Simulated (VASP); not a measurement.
Calculation: PW91 GGA, VASP's PBE PAW potentials (set 64) (plane waves; VASP).

A VASP calculation is set up with these files.

**INCAR**
```
! general
SYSTEM  = ZrC
PREC    = Accurate
ENCUT   = 520
LREAL   = .False.
LASPH   = .True.

! electronic loop
EDIFF   = 1E-7
NELM    = 100
ALGO    = Normal
LMAXMIX = 4

! smearing
ISMEAR  = 1
SIGMA   = 0.1

! functional
GGA     = 91

! ions
ISIF    = 2

! output
LWAVE   = .False.
LCHARG  = .False.
```

**POSCAR**
```
ZrC
1
    0.0000000000     2.3088234744     2.3088234744
    2.3088234744     0.0000000000     2.3088234744
    2.3088234744     2.3088234744     0.0000000000
Zr C
1 1
Direct
  0.0000000000   0.0000000000   0.0000000000
  0.5000000000   0.5000000000   0.5000000000
```

KPOINTS:
```
K-points
0
gamma
13 13 13
0 0 0
```

POTCAR, in this order: Zr_sv C (PBE.64 set). Program: vasp_std.

Problem. What will the output report for the number of irreducible k-points (NKPTS), largest plane-wave count, number of space-group operations, FFT grid (NGX, NGY, NGZ)?

Solution. 
```
Property                                       Value
--------------------------------------  ------------
number of irreducible k-points (NKPTS)            84
largest plane-wave count                         676
number of space-group operations                  48
FFT grid (NGX, NGY, NGZ)                24 × 24 × 24
```

The compound is ZrC in the rock salt structure. This cell is one point of a volume scan, at 0.94 of the reference volume.
